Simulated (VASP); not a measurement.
# AlGa3O6 (R3) in VASP: further runs

Aim: see how the results for AlGa3O6 move with the level of theory and the settings. Levels: PBEsol, LDA. Tasks: relaxation of cell and atoms.

Program: VASP 6.6.1. These are calculated values, not measurements. Logs are shortened: lines on timing, memory, paths and dates and some standing lists are left out, and cuts for length are marked.

### Step 1. Starting point

Symmetry: R3, No. 146, trigonal system. The conventional cell has a = 4.932 Å, b = 4.932 Å, c = 13.462 Å, α = 90.00°, β = 90.00°, γ = 120.00°. Ga (site symmetry 3) has 6 O at 1.92 to 2.04 Å as nearest neighbours. Ga (site symmetry 3) has 6 O at 1.92 to 2.04 Å as nearest neighbours. Ga (site symmetry 3) has 6 O at 1.92 to 2.04 Å as nearest neighbours. Al (site symmetry 3) is surrounded by 6 O at 1.92 to 2.04 Å. Around O (site symmetry 1) lie 3 Ga at 1.92 to 2.04 Å and 1 Al at 1.92 Å. O (site symmetry 1) is surrounded by 3 Ga at 1.92 to 2.04 Å and 1 Al at 2.04 Å.

The cell comes from a database or a generator and needn't be the stable form of this composition.

### Step 2. Relaxation of cell and atoms, PBEsol

The input, INCAR:

```
SYSTEM = AlGa3O6
PREC = Accurate ; ENCUT = 600
EDIFF = 1E-6 ; ISMEAR = 0
SIGMA = 0.02 ; LREAL = .FALSE.
LASPH = .TRUE. ; NELM = 100
ALGO = Normal ; ISIF = 3
LWAVE = .FALSE. ; LCHARG = .FALSE.
GGA = PS ; IBRION = 2
NSW = 40 ; EDIFFG = -0.005
KPAR = 4
```

The input, KPOINTS:

```
regular mesh
0
G
  6 6 6
  0 0 0
```

The input, POSCAR:

```
AlGa3O6
1.0
   -2.4658782700      4.2710264500      0.0000000000
   -4.9317565400      0.0000000000      0.0000000000
   -2.4658782700      1.4236754800      4.4873951700
Ga Al O
3 1 6
Direct
    0.3520960000      0.3520960000      0.9437120000
    0.1479040000      0.1479040000      0.5562880000
    0.8520960000      0.8520960000      0.4437120000
    0.6479040000      0.6479040000      0.0562880000
    0.2500000000      0.5561455000      0.2500000000
    0.4438545000      0.0561455000      0.7500000000
    0.5561455000      0.9438545000      0.2500000000
    0.9438545000      0.2500000000      0.2500000000
    0.0561455000      0.7500000000      0.7500000000
    0.7500000000      0.4438545000      0.7500000000
```

Potentials or basis: VASP PAW PBE potentials, release 64 (Ga_d, Al, O).

Started as:

```sh
cat potpaw_PBE.64/Ga_d/POTCAR potpaw_PBE.64/Al/POTCAR potpaw_PBE.64/O/POTCAR > POTCAR
mpirun -np 4 vasp_std > vasp.out
```

OUTCAR:

```text
SYSTEM = AlGa3O6
   PREC = Accurate
   ENCUT = 600
   EDIFF = 1E-6
   ISMEAR = 0
   LREAL = .FALSE.
   LASPH = .TRUE.
   NELM = 100
   ISIF = 3
   GGA = PS
   IBRION = 2
   NSW = 40
   EDIFFG = -0.005

 ion  position               nearest neighbor table
   1  0.352  0.352  0.944-   9 1.92   6 1.92  10 1.92   7 2.04   5 2.04   8 2.04   2 2.75   4 2.89
                             4 2.89   4 2.89
   2  0.148  0.148  0.556-   6 1.92   9 1.92  10 1.92   8 2.04   5 2.04   7 2.04   1 2.75   3 2.89
                             3 2.89   3 2.89
   3  0.852  0.852  0.444-   7 1.92   8 1.92   5 1.92   9 2.04  10 2.04   6 2.04   4 2.75   2 2.89
                             2 2.89   2 2.89
   4  0.648  0.648  0.056-   8 1.92   7 1.92   5 1.92   6 2.04  10 2.04   9 2.04   3 2.75   1 2.89
                             1 2.89   1 2.89
   5  0.250  0.556  0.250-   4 1.92   3 1.92   1 2.04   2 2.04
   6  0.444  0.056  0.750-   2 1.92   1 1.92   4 2.04   3 2.04
   7  0.556  0.944  0.250-   3 1.92   4 1.92   1 2.04   2 2.04
   8  0.944  0.250  0.250-   4 1.92   3 1.92   2 2.04   1 2.04
   9  0.056  0.750  0.750-   1 1.92   2 1.92   3 2.04   4 2.04
  10  0.750  0.444  0.750-   1 1.92   2 1.92   4 2.04   3 2.04

  LATTYP: Found a trigonal (rhomboedric) cell.
 ALAT       =     5.3145200120
 COS(alpha) =     0.5694286095

  Lattice vectors:

 A1 = (   0.0000000000,  -2.8473509700,   4.4873951700)
 A2 = (   2.4658782700,   1.4236754800,   4.4873951700)
 A3 = (  -2.4658782700,   1.4236754800,   4.4873951700)

Analysis of symmetry for initial positions (statically):
=====================================================================
 Subroutine PRICEL returns:
 Original cell was already a primitive cell.

 Routine SETGRP: Setting up the symmetry group for a
 trigonal (rhombohedral) supercell.

 Subroutine GETGRP returns: Found  3 space group operations
 (whereof  3 operations were pure point group operations)
 out of a pool of 12 trial point group operations.

The static configuration has the point symmetry C_3 .

Analysis of symmetry for dynamics (positions and initial velocities):
=====================================================================
 Subroutine PRICEL returns:
 Original cell was already a primitive cell.

 Routine SETGRP: Setting up the symmetry group for a
 trigonal (rhombohedral) supercell.

 Subroutine GETGRP returns: Found  3 space group operations
 (whereof  3 operations were pure point group operations)
 out of a pool of 12 trial point group operations.

The dynamic configuration has the point symmetry C_3 .

 Subroutine INISYM returns: Found  3 space group operations
 (whereof  3 operations are pure point group operations),
 and found     1 'primitive' translations

----------------------------------------------------------------------------------------

                                     Primitive cell

  volume of cell :      94.5210

  direct lattice vectors                    reciprocal lattice vectors
    -2.465878270  4.271026450  0.000000000     0.000000000  0.234135754 -0.074282144
    -4.931756540  0.000000000  0.000000000    -0.202767511 -0.117067877 -0.074282144
    -2.465878270  1.423675480  4.487395170     0.000000000  0.000000000  0.222846431

  length of vectors
     4.931756541  4.931756540  5.314520009     0.245636700  0.245636700  0.222846431

  position of ions in fractional coordinates (direct lattice)
     0.352096000  0.352096000  0.943712000
     0.147904000  0.147904000  0.556288000
     0.852096000  0.852096000  0.443712000
     0.647904000  0.647904000  0.056288000
     0.250000000  0.556145500  0.250000000
     0.443854500  0.056145500  0.750000000
     0.556145500  0.943854500  0.250000000
     0.943854500  0.250000000  0.250000000
     0.056145500  0.750000000  0.750000000
     0.750000000  0.443854500  0.750000000

  ion indices of the primitive-cell ions
   primitive index   ion index
                 1           1
                 2           2
                 3           3
                 4           4
                 5           5
[... 47 lines left out ...]
   EFERMI_NEDOS =   21; number of points for ismear=-14 and -15
   IALGO  =     38    algorithm
   IMIX   =      4    mixing-type and parameters
     AMIX     =   0.40;   BMIX     =  1.00
     AMIX_MAG =   1.60;   BMIX_MAG =  1.00
  volume/ion in A,a.u.               =       9.45        63.79
  Fermi-wavevector in a.u.,A,eV,Ry     =   1.535549  2.901767 32.081316  2.357910
  Thomas-Fermi vector in A             =   2.642322
   LORBIT       =      0    0 simple, 1 ext, 2 COOP (PROOUT), +10 PAW based schemes
   GGA     = PS    functional components
   LHFCALC =     F    Hartree Fock is set to
   AEXX    =    0.0000 exact exchange contribution
   IVDW    =     0    specifies the selected vdW correction
   LEPSILON=     F    determine dielectric tensor
   LRPA    =     F    only Hartree local field effects (RPA)
 conjugate gradient relaxation of ions
 non-spin polarized calculation
 Gauss-broadening in eV      SIGMA  =   0.02
  energy-cutoff  :      600.00
  volume of cell :       94.52
 maximum number of plane-waves:      3173
   NGX = 19   NGY = 19   NGZ = 21

--------------------------------------- Ionic step        1  -------------------------------------------

 number of electron      77.9999999 magnetization

 Free energy of the ion-electron system (eV)
  ---------------------------------------------------
  ext. energy  EPLUGINS =         0.00000000
  ---------------------------------------------------
  free energy    TOTEN  =       -67.27449941 eV

  energy without entropy =      -67.27449941  energy(sigma->0) =      -67.27449941

------------------------ aborting loop because EDIFF is reached ----------------------------------------

  FORCE on cell =-STRESS in cart. coord.  units (eV):
  Direction    XX          YY          ZZ          XY          YZ          ZX
  --------------------------------------------------------------------------------------
  -------------------------------------------------------------------------------------
  Total        0.3643275      0.3643275     -0.2142156     -0.0000000      0.0000000     -0.0000000
  in kB        6.1755307      6.1755307     -3.6310598     -0.0000000      0.0000000     -0.0000000
  external PRESSURE =       2.9066672 kB  Pullay stress =       0.0000000 kB
[... 113 lines left out ...]
  FREE ENERGIE OF THE ION-ELECTRON SYSTEM (eV)
  ---------------------------------------------------
  free  energy   TOTEN  =       -67.4443185003 eV

  energy  without entropy=      -67.4443185003  energy(sigma->0) =      -67.44431850

[... ionic steps 4 to 10 ...]

--------------------------------------- Ionic step       11  -------------------------------------------

 number of electron      77.9999995 magnetization

------------------------ aborting loop because EDIFF is reached ----------------------------------------
[... 83 lines left out ...]
--------------------------------------- Ionic step       13  -------------------------------------------

 number of electron      77.9999995 magnetization

 Free energy of the ion-electron system (eV)
  ---------------------------------------------------
  ext. energy  EPLUGINS =         0.00000000
  ---------------------------------------------------
  free energy    TOTEN  =       -67.49039224 eV

  energy without entropy =      -67.49039224  energy(sigma->0) =      -67.49039224

 E-fermi :   4.9151     XC(G=0): -12.3198

 val. band max:        4.7515269625   @ k =  -0.1667   0.1667   0.0000
 cond. band min:       8.0595281549   @ k =   0.0000   0.0000   0.0000
 fundamental gap:      3.3080011924
 Fermi energy:         4.9150742872

 k-point     1 :       0.0000    0.0000    0.0000
  band No.  band energies     occupation
      1     -14.2672      2.00000
      2     -12.1526      2.00000
      3     -12.1526      2.00000
      4     -12.1294      2.00000
      5     -11.9186      2.00000
      6     -11.9186      2.00000
[... 1165 lines left out ...]
     45      14.6967      0.00000
     46      15.4687      0.00000

 [... further k-points ...]
[... 5 lines left out ...]
  --------------------------------------------------------------------------------------
  -------------------------------------------------------------------------------------
  Total       -0.0345292     -0.0345292     -0.0353582      0.0000001      0.0000000      0.0000000
  in kB       -0.5872954     -0.5872954     -0.6013952      0.0000011      0.0000000      0.0000000
  external PRESSURE =      -0.5919954 kB  Pullay stress =       0.0000000 kB
[... 25 lines left out ...]
  FREE ENERGIE OF THE ION-ELECTRON SYSTEM (eV)
  ---------------------------------------------------
  free  energy   TOTEN  =       -67.4903922432 eV

  energy  without entropy=      -67.4903922432  energy(sigma->0) =      -67.49039224

 reached required accuracy - stopping structural energy minimisation
```

It took 6.7 min on 4 MPI ranks of Intel Xeon Platinum 8259CL at 2.50GHz (Skylake/Cascade Lake), shared host; peak memory 0.37 GiB.

What came out:

```yaml
Free_energy: -67.4904 eV
Relaxed_volume: 9.42 Å³/atom
Relaxed_cell: a = 4.946 Å, b = 4.946 Å, c = 5.284 Å, α = 62.09°, β = 62.09°, γ = 60.00°
Space_group_after_relaxing_to_0.05_Å: R3 (No. 146)
Energy_gained_by_relaxing: 21.6 meV/atom
Ionic_steps: 13
Pressure_after_relaxing: -0.1 GPa
Largest_force_after_relaxing: 0.004 eV/Å
Band_gap_on_the_k_mesh: 3.31 eV, indirect (least direct gap 3.49 eV)
```

Forces in eV/Å, atoms in the order of the input:
```
Ga   0.000  0.000  0.004
Ga   0.000  0.000  0.004
Ga   0.000  0.000 -0.002
Al   0.000  0.000 -0.001
O    0.001  0.003 -0.002
O   -0.001  0.000  0.000
O    0.002 -0.002 -0.002
O   -0.003 -0.001 -0.002
O    0.000  0.001  0.000
O    0.000  0.000  0.000
```

Step by step:
| step | energy change (eV) | largest force (eV/Å) | pressure (GPa) | volume (Å³) |
| --- | --- | --- | --- | --- |
| 1 | 0.0000 | 1.0521 | 0.29 | 94.52 |
| 2 | -0.1693 | 0.5293 | -0.95 | 94.76 |
| 3 | -0.1698 | 0.5276 | -1.03 | 94.77 |
| 4 | -0.2023 | 0.3134 | 0.71 | 93.96 |
| 5 | -0.2057 | 0.2140 | 1.60 | 93.59 |
| 6 | -0.2135 | 0.1139 | -0.99 | 94.60 |
| 7 | -0.2145 | 0.1128 | -0.29 | 94.33 |
| 8 | -0.2158 | 0.0245 | 0.10 | 94.16 |
| 9 | -0.2158 | 0.0162 | -0.05 | 94.19 |
| 10 | -0.2158 | 0.0167 | -0.02 | 94.18 |
| 11 | -0.2159 | 0.0063 | 0.08 | 94.16 |
| 12 | -0.2159 | 0.0072 | 0.05 | 94.16 |
| 13 | -0.2159 | 0.0043 | -0.06 | 94.20 |

Final structure:
```xyz
10
Lattice="-2.4732 4.2837 0.0000 -4.9464 0.0000 0.0000 -2.4732 1.4279 4.4455" Properties=species:S:1:pos:R:3 pbc="T T T"
Ga   -4.9464    2.8558    4.1531
Ga   -2.4732    1.4279    2.5190
Ga   -7.4197    4.2837    1.8770
Al   -4.9464    2.8558    0.2283
O    -4.0034    1.4881    1.1117
O    -3.1943    2.9980    3.3717
O    -6.6024    2.7229    1.1117
O    -4.2335    4.3564    1.1117
O    -5.6994    1.2673    3.3717
O    -5.9457    4.3021    3.3717
```

Levels at points of the mesh, in eV from the valence-band top:
| k point | band 35 | band 36 | band 37 | band 38 | band 39 | band 40 | band 41 | band 42 | band 43 | band 44 |
| --- | --- | --- | --- | --- | --- | --- | --- | --- | --- | --- |
| (0.00, 0.00, 0.00) | -0.40 | -0.40 | -0.27 | -0.19 | -0.19 | 3.31 | 6.69 | 7.33 | 9.61 | 10.26 |
| (0.50, 0.00, 0.00) | -1.11 | -1.01 | -0.91 | -0.25 | -0.16 | 6.32 | 6.57 | 6.61 | 8.50 | 9.81 |
| (0.50, 0.50, 0.00) | -1.13 | -0.89 | -0.85 | -0.37 | -0.17 | 6.58 | 6.89 | 7.41 | 8.82 | 9.09 |
| (0.00, 0.00, 0.50) | -1.51 | -0.46 | -0.46 | -0.22 | -0.22 | 5.88 | 6.30 | 7.69 | 8.83 | 9.46 |

Caveat: the PAW data sets were made with another functional, which shifts forces and pressure a little.

### Step 3. Relaxation of cell and atoms, PBEsol

The input, INCAR:

```
  ALGO = Fast
  EDIFF = 1E-6
  EDIFFG = -0.01
  ENCUT = 600
  GGA = PS
  IBRION = 2
  ISIF = 3
  ISMEAR = 0
  KPAR = 2
  LASPH = T
  LCHARG = F
  LREAL = F
  LWAVE = F
  NELM = 60
  NSW = 60
  PREC = Accurate
  SIGMA = 0.02
```

The input, KPOINTS:

```
k-points
0
Gamma
  2 2 2
```

POSCAR is that of step 2.

Potentials or basis: VASP PAW PBE potentials, release 64 (Ga_d, Al, O).

Started as:

```sh
cat potpaw_PBE.64/Ga_d/POTCAR potpaw_PBE.64/Al/POTCAR potpaw_PBE.64/O/POTCAR > POTCAR
mpirun -np 4 vasp_std > vasp.out
```

Wall time 1.9 min (4 MPI ranks of Intel Xeon Platinum 8488C (Sapphire Rapids), shared host); peak memory 0.19 GiB.

The run converged. Its results:

```yaml
Free_energy: -67.3902 eV
Relaxed_volume: 9.41 Å³/atom
Relaxed_cell: a = 4.947 Å, b = 4.947 Å, c = 5.277 Å, α = 62.05°, β = 62.05°, γ = 60.00°
Space_group_after_relaxing_to_0.05_Å: R3 (No. 146)
Energy_gained_by_relaxing: 21.2 meV/atom
Ionic_steps: 11
Pressure_after_relaxing: 0.0 GPa
Largest_force_after_relaxing: 0.007 eV/Å
Band_gap_on_the_k_mesh: 3.47 eV, indirect (least direct gap 3.51 eV)
```

Forces on the atoms (eV/Å):
```
Ga   0.000  0.000  0.007
Ga   0.000  0.000  0.005
Ga   0.000  0.000  0.005
Al   0.000  0.000 -0.005
O   -0.004  0.001  0.002
O    0.004  0.000 -0.006
O    0.003  0.003  0.002
O    0.001 -0.004  0.002
O   -0.002 -0.003 -0.006
O   -0.002  0.003 -0.006
```

The path:
```csv
step,energy change (eV),largest force (eV/Å),pressure (GPa),volume (Å³)
1,0.0000,1.0628,0.00,94.52
2,-0.1669,0.5291,-0.73,94.52
3,-0.1675,0.5262,-0.76,94.52
4,-0.1995,0.3055,0.52,93.90
5,-0.2039,0.1917,1.20,93.58
6,-0.2108,0.0700,-0.90,94.42
7,-0.2112,0.0807,-0.50,94.25
8,-0.2121,0.0305,0.20,93.96
9,-0.2123,0.0142,-0.01,94.04
10,-0.2123,0.0148,0.06,94.04
11,-0.2123,0.0073,-0.02,94.06
```

Final structure:
```
Ga Al O
1.0
    -2.47361    4.28442    0.00000
    -4.94722    0.00000    0.00000
    -2.47361    1.42814    4.43751
Ga Al O
3 1 6
Direct
  0.35538 0.35538 0.93387
  0.14447 0.14447 0.56660
  0.85926 0.85926 0.42222
  0.64945 0.64945 0.05166
  0.26374 0.55284 0.25001
  0.44633 0.04370 0.75854
  0.55284 0.93341 0.25001
  0.93341 0.26374 0.25001
  0.04370 0.75142 0.75854
  0.75142 0.44633 0.75854
```

Levels at points of the mesh, in eV from the valence-band top:
```
           k point  band 35  band 36  band 37  band 38  band 39  band 40  band 41  band 42  band 43  band 44
(0.00, 0.00, 0.00)    -0.25    -0.25    -0.10    -0.03    -0.03     3.47     6.86     7.50     9.75    10.43
(0.50, 0.00, 0.00)    -0.96    -0.86    -0.76    -0.09     0.00     6.49     6.74     6.78     8.66     9.97
(0.50, 0.50, 0.00)    -0.97    -0.74    -0.70    -0.21    -0.01     6.75     7.06     7.58     8.98     9.26
(0.00, 0.00, 0.50)    -1.35    -0.31    -0.31    -0.07    -0.07     6.04     6.47     7.85     8.98     9.61
```

Caveat: the k mesh is coarse (spacing up to 0.77 Å⁻¹), so the values aren't converged; the PAW data sets were made with another functional, which shifts forces and pressure a little.

### Step 4. Relaxation of cell and atoms, PBEsol

The input, INCAR:

```
ALGO = Normal ; EDIFF = 1E-6
EDIFFG = -0.01 ; ENCUT = 600
GGA = PS ; IBRION = 2
ISIF = 3 ; ISMEAR = 0
KPAR = 8 ; LASPH = True
LCHARG = False ; LREAL = False
LWAVE = False ; NELM = 80
NSW = 40 ; PREC = Accurate
SIGMA = 0.02
```

The input, KPOINTS:

```
k-points
0
Gamma
  6 6 6
```

POSCAR is that of step 3.

Started as:

```sh
cat potpaw_PBE.64/Ga_d/POTCAR potpaw_PBE.64/Al/POTCAR potpaw_PBE.64/O/POTCAR > POTCAR
mpirun -np 8 vasp_std > vasp.out
```

Wall time 2.4 min (8 MPI ranks of Intel Xeon 6975P-C (Granite Rapids), shared host); peak memory 0.4 GiB.

It converged, with:

```
Free energy                            : -67.4904 eV
Relaxed volume                         : 9.42 Å³/atom
Relaxed cell                           : a = 4.946 Å, b = 4.946 Å, c = 5.283 Å, α = 62.09°, β = 62.09°, γ = 60.00°
Space group after relaxing (to 0.05 Å) : R3 (No. 146)
Energy gained by relaxing              : 21.6 meV/atom
Ionic steps                            : 11
Pressure after relaxing                : 0.1 GPa
Largest force after relaxing           : 0.006 eV/Å
Band gap on the k mesh                 : 3.31 eV, indirect (least direct gap 3.50 eV)
```

Forces on the atoms (eV/Å):
```
Ga   0.000  0.000  0.006
Ga   0.000  0.000  0.002
Ga   0.000  0.000 -0.004
Al   0.000  0.000 -0.004
O   -0.003  0.004  0.001
O   -0.001  0.003 -0.002
O    0.005  0.000  0.001
O   -0.002 -0.004  0.001
O    0.003 -0.001 -0.002
O   -0.002 -0.002 -0.002
```

Step by step:
| step | energy change (eV) | largest force (eV/Å) | pressure (GPa) | volume (Å³) |
| --- | --- | --- | --- | --- |
| 1 | 0.0000 | 1.0521 | 0.29 | 94.52 |
| 2 | -0.1693 | 0.5293 | -0.95 | 94.76 |
| 3 | -0.1698 | 0.5276 | -1.03 | 94.77 |
| 4 | -0.2023 | 0.3134 | 0.71 | 93.96 |
| 5 | -0.2057 | 0.2140 | 1.60 | 93.59 |
| 6 | -0.2135 | 0.1139 | -0.99 | 94.60 |
| 7 | -0.2145 | 0.1128 | -0.29 | 94.33 |
| 8 | -0.2158 | 0.0245 | 0.10 | 94.16 |
| 9 | -0.2158 | 0.0162 | -0.05 | 94.19 |
| 10 | -0.2158 | 0.0167 | -0.02 | 94.18 |
| 11 | -0.2159 | 0.0063 | 0.08 | 94.16 |

Final structure:
```yaml
crystal:
  lattice:
    - [-2.47294, 4.28327, 0.00000]
    - [-4.94589, 0.00000, 0.00000]
    - [-2.47294, 1.42776, 4.44493]
  atoms:
    - { symbol: Ga, position: [0.35529, 0.35529, 0.93413] }
    - { symbol: Ga, position: [0.14447, 0.14447, 0.56658] }
    - { symbol: Ga, position: [0.85923, 0.85923, 0.42232] }
    - { symbol: Al, position: [0.64952, 0.64952, 0.05144] }
    - { symbol: O, position: [0.26400, 0.55229, 0.25003] }
    - { symbol: O, position: [0.44699, 0.04302, 0.75848] }
    - { symbol: O, position: [0.55229, 0.93368, 0.25003] }
    - { symbol: O, position: [0.93368, 0.26400, 0.25003] }
    - { symbol: O, position: [0.04302, 0.75151, 0.75848] }
    - { symbol: O, position: [0.75151, 0.44699, 0.75848] }
```

Levels at points of the mesh, in eV from the valence-band top:
```tsv
k point	band 37	band 38	band 39	band 40	band 41	band 42
(0.00, 0.00, 0.00)	-0.27	-0.19	-0.19	3.31	6.69	7.33
(0.50, 0.00, 0.00)	-0.91	-0.25	-0.16	6.33	6.57	6.61
(0.50, 0.50, 0.00)	-0.85	-0.37	-0.17	6.58	6.90	7.42
(0.00, 0.00, 0.50)	-0.46	-0.22	-0.22	5.88	6.31	7.70
```

Caveat: the PAW data sets were made with another functional, which shifts forces and pressure a little.

### Step 5. Relaxation of cell and atoms, LDA

The input, INCAR:

```
SYSTEM = AlGa3O6
PREC = Accurate
ENCUT = 300
EDIFF = 1E-7
ISMEAR = 0
SIGMA = 0.02
LREAL = .FALSE.
LASPH = .TRUE.
NELM = 100
ALGO = Normal
ISIF = 3
LWAVE = .FALSE.
LCHARG = .FALSE.
GGA = CA
IBRION = 2
NSW = 60
EDIFFG = -0.01
KPAR = 4
```

The input, KPOINTS:

```
Automatic mesh
0
G
  3 3 3
  0 0 0
```

POSCAR is that of step 4.

Potentials or basis: VASP PAW LDA potentials, release 64 (Ga_d, Al, O).

Started as:

```sh
cat potpaw_LDA.64/Ga_d/POTCAR potpaw_LDA.64/Al/POTCAR potpaw_LDA.64/O/POTCAR > POTCAR
mpirun -np 4 vasp_std > vasp.out
```

Wall time 67 s (4 MPI ranks of Intel Xeon Platinum 8259CL at 2.50GHz (Skylake/Cascade Lake), shared host); peak memory 0.14 GiB.

The run converged, but a check on its numbers failed (symmetry, net force, bounds or a known fault of this set-up), so they aren't taken as properties of the crystal.

Caveat: the k mesh is coarse (spacing up to 0.51 Å⁻¹), so the values aren't converged; the cutoff lies under the usual one of these potentials, so the numbers hold a large basis-set error; an odd mesh through Γ misses points on the zone boundary, where band edges often lie.
